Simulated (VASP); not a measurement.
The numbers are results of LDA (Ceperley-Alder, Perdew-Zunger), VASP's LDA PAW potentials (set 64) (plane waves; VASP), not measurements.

VASP ran on this input.

### POSCAR
```
AlB2
1.0
  1.4566885846  -2.5230581997   0.0000000000
  1.4566885846   2.5230581997   0.0000000000
  0.0000000000   0.0000000000   3.1689994124
Al B
1 2
Cart
  0.0000000000   0.0000000000   0.0000000000
  1.4566885846   0.8410210819   1.5844997062
  1.4566885846  -0.8410210819   1.5844997062
```

**INCAR**
```
SYSTEM = AlB2
PREC = Accurate; ENCUT = 520; LREAL = F
LASPH = T
EDIFF = 1E-7; NELM = 100; ALGO = Normal
ISMEAR = 1; SIGMA = 0.1
IBRION = 2; NSW = 30; ISIF = 4
EDIFFG = -0.01
LWAVE = F; LCHARG = F
```

File KPOINTS:
```
K-points
0
gamma
 12 12 9
0 0 0
```

POTCAR, in this order: Al B (LDA.64 set). Program: vasp_std.

Output of the run:

File OUTCAR:
```
 ion  position               nearest neighbor table
   1  0.000  0.000  0.000-   2 2.31   3 2.31   2 2.31   3 2.31   3 2.31   3 2.31   2 2.31   2 2.31
                             3 2.31   3 2.31   2 2.31   2 2.31
   2  0.333  0.667  0.500-   3 1.68   3 1.68   3 1.68   1 2.31   1 2.31   1 2.31   1 2.31   1 2.31
                             1 2.31
   3  0.667  0.333  0.500-   2 1.68   2 1.68   2 1.68   1 2.31   1 2.31   1 2.31   1 2.31   1 2.31
                             1 2.31
  LATTYP: Found a hexagonal cell.
 ALAT       =     2.9133767885
 C/A-ratio  =     1.0877410107
 Subroutine PRICEL returns:
 Original cell was already a primitive cell.
 Subroutine GETGRP returns: Found 24 space group operations
The static configuration has the point symmetry D_6h.
The dynamic configuration has the point symmetry D_6h.
 Subroutine INISYM returns: Found 24 space group operations
 Subroutine IBZKPT returns following result:
 Found     95 irreducible k-points:

 Following reciprocal coordinates:
            Coordinates               Weight
  0.000000  0.000000  0.000000      1.000000
  0.083333 -0.000000  0.000000      6.000000
  0.166667 -0.000000  0.000000      6.000000
  0.250000 -0.000000  0.000000      6.000000
  0.333333  0.000000  0.000000      6.000000
  0.416667  0.000000  0.000000      6.000000
  0.500000 -0.000000  0.000000      3.000000
  0.083333  0.083333  0.000000      6.000000
  0.166667  0.083333  0.000000     12.000000
  0.250000  0.083333  0.000000     12.000000
  0.333333  0.083333  0.000000     12.000000
  0.416667  0.083333  0.000000     12.000000
  0.166667  0.166667  0.000000      6.000000
  0.250000  0.166667  0.000000     12.000000
  0.333333  0.166667  0.000000     12.000000
  0.416667  0.166667  0.000000      6.000000
  0.250000  0.250000  0.000000      6.000000
  0.333333  0.250000  0.000000     12.000000
  0.333333  0.333333  0.000000      2.000000
...
```

File OSZICAR:
```
       N       E                     dE             d eps       ncg     rms          rms(c)
DAV:   1     0.407194263320E+01    0.40719E+01   -0.40834E+03  1632   0.884E+02
DAV:   2    -0.210070717462E+02   -0.25079E+02   -0.23946E+02  2280   0.129E+02
DAV:   3    -0.212447183346E+02   -0.23765E+00   -0.23308E+00  1928   0.152E+01
DAV:   4    -0.212451862239E+02   -0.46789E-03   -0.46778E-03  2448   0.628E-01
DAV:   5    -0.212451864260E+02   -0.20214E-06   -0.20185E-06  2056   0.779E-03    0.596E+00
DAV:   6    -0.195414521997E+02    0.17037E+01   -0.36917E+00  1800   0.117E+01    0.256E+00
DAV:   7    -0.192887955025E+02    0.25266E+00   -0.12258E+00  2048   0.674E+00    0.799E-01
DAV:   8    -0.192840779593E+02    0.47175E-02   -0.18968E-02  1712   0.147E+00    0.180E-01
DAV:   9    -0.192837014915E+02    0.37647E-03   -0.18021E-03  2144   0.271E-01    0.607E-02
DAV:  10    -0.192837023246E+02   -0.83310E-06   -0.21466E-05  2008   0.495E-02    0.236E-02
DAV:  11    -0.192837021222E+02    0.20244E-06   -0.86264E-07  2248   0.844E-03    0.309E-03
DAV:  12    -0.192837021074E+02    0.14812E-07   -0.30596E-08  1504   0.135E-03
   1 F= -.19283702E+02 E0= -.19283649E+02  d E =-.192837E+02
       N       E                     dE             d eps       ncg     rms          rms(c)
DAV:   1    -0.192859497542E+02   -0.22476E-02   -0.49091E-02  2200   0.198E+00    0.147E-01
DAV:   2    -0.192849358755E+02    0.10139E-02   -0.24222E-03  1920   0.356E-01    0.727E-02
DAV:   3    -0.192847448354E+02    0.19104E-03   -0.85431E-04  1968   0.189E-01    0.217E-02
DAV:   4    -0.192847382922E+02    0.65432E-05   -0.28553E-05  1824   0.463E-02    0.680E-03
DAV:   5    -0.192847380038E+02    0.28837E-06   -0.16768E-06  1936   0.924E-03    0.264E-03
DAV:   6    -0.192847379778E+02    0.25966E-07   -0.11450E-07  1488   0.268E-03
   2 F= -.19284738E+02 E0= -.19284384E+02  d E =-.103587E-02
       N       E                     dE             d eps       ncg     rms          rms(c)
DAV:   1    -0.192850035652E+02   -0.26556E-03   -0.41514E-03  2208   0.576E-01    0.446E-02
DAV:   2    -0.192849175202E+02    0.86045E-04   -0.20104E-04  1928   0.103E-01    0.226E-02
DAV:   3    -0.192849004459E+02    0.17074E-04   -0.76229E-05  1960   0.564E-02    0.658E-03
DAV:   4    -0.192848998513E+02    0.59454E-06   -0.27401E-06  1808   0.141E-02    0.206E-03
DAV:   5    -0.192848998204E+02    0.30885E-07   -0.16786E-07  1608   0.293E-03
   3 F= -.19284900E+02 E0= -.19284625E+02  d E =-.119771E-02
```

### OUTCAR
```
------------------------ aborting loop because EDIFF is reached ----------------------------------------
  FORCE on cell =-STRESS in cart. coord.  units (eV):
  Direction    XX          YY          ZZ          XY          YZ          ZX
  --------------------------------------------------------------------------------------
  Total        1.9585526      1.9585518      1.9597091     -0.0000000     -0.0000000     -0.0000000
  in kB      134.7099499    134.7099005    134.7894995     -0.0000000     -0.0000000     -0.0000000
  external PRESSURE =     134.7364500 kB  Pullay stress =       0.0000000 kB
  volume of cell :       23.29
      direct lattice vectors                 reciprocal lattice vectors
     1.459910717 -2.528639074  0.000000000     0.342486697 -0.197734823 -0.000000000
     1.459910717  2.528639074 -0.000000000     0.342486697  0.197734823  0.000000000
    -0.000000000 -0.000000000  3.155026438     0.000000000  0.000000000  0.316954555
 POSITION                                       TOTAL-FORCE (eV/Angst)
 -----------------------------------------------------------------------------------
     -0.00000     -0.00000      3.15503        -0.000000      0.000000      0.000000
      1.45991      0.84288      1.57751         0.000000     -0.000000      0.000000
      1.45991     -0.84288      1.57751        -0.000000      0.000000     -0.000000
 -----------------------------------------------------------------------------------
    total drift:                                0.000000     -0.000000      0.000000
  FREE ENERGIE OF THE ION-ELECTRON SYSTEM (eV)
  ---------------------------------------------------
  free  energy   TOTEN  =       -19.2848998204 eV

  energy  without entropy=      -19.2840765357  energy(sigma->0) =      -19.28462539

 reached required accuracy - stopping structural energy minimisation
```
(Selected blocks of OUTCAR.)

CONTCAR:
```
AlB2
   1.00000000000000
     1.4599107170854462   -2.5286390736343378    0.0000000000000000
     1.4599107170854462    2.5286390736343378   -0.0000000000000000
    -0.0000000000000000   -0.0000000000000000    3.1550264380218045
  Al              B
     1     2
Direct
     0.0000000000000000    0.0000000000000000    1.0000000000000000
     0.3333330000000032    0.6666669999999968    0.5000000000000000
     0.6666669999999968    0.3333330000000032    0.5000000000000000
```

**OUTCAR**
```
 val. band max:       11.1592333520   @ k =   0.3333   0.2500   0.1111

 cond. band min:      11.1877309842   @ k =   0.2500   0.0833   0.3333


 Fermi energy:        11.1664918718

 k-point     1 :       0.0000    0.0000    0.0000
  band No.  band energies     occupation
      1      -5.3736      2.00000
      2       5.6697      2.00000
      3       9.3532      2.00000
      4       9.3533      2.00000
      5      10.7426      2.00000
      6      14.6008      0.00000
      7      14.6008      0.00000
      8      18.9039      0.00000

 k-point     2 :       0.0833   -0.0000    0.0000
  band No.  band energies     occupation
      1      -5.2377      2.00000
      2       5.8081      2.00000
      3       8.6001      2.00000
      4       8.9431      2.00000
      5      10.8312      2.00002
      6      14.6031      0.00000
      7      15.2809      0.00000
      8      19.0484      0.00000

 k-point     3 :       0.1667   -0.0000    0.0000
  band No.  band energies     occupation
      1      -4.8313      2.00000
      2       6.2215      2.00000
      3       6.8789      2.00000
      4       8.1091      2.00000
      5      11.1391      1.44449
      6      14.4083      0.00000
      7      16.9069      0.00000
      8      19.0114      0.00000

 k-point     4 :       0.2500   -0.0000    0.0000
  band No.  band energies     occupation
      1      -4.1577      2.00000
      2       4.8754      2.00000
      3       6.9018      2.00000
      4       7.2895      2.00000
      5      11.6263     -0.00000
      6      14.0988      0.00000
      7      17.0580      0.00000
      8      18.8613      0.00000

 k-point     5 :       0.3333    0.0000    0.0000
  band No.  band energies     occupation
      1      -3.2228      2.00000
      2       2.8911      2.00000
      3       6.6519      2.00000
      4       7.8244      2.00000
      5      12.1520     -0.00000
      6      13.9747      0.00000
      7      15.0182      0.00000
...
```

The compound is AlB2 in the AlB2 type structure. This cell is one point of a volume scan, at 0.94 of the reference volume. Symmetry was kept, so distortions that lower it aren't found. The electron count is odd and the run is not spin-polarised, which forces a metal.
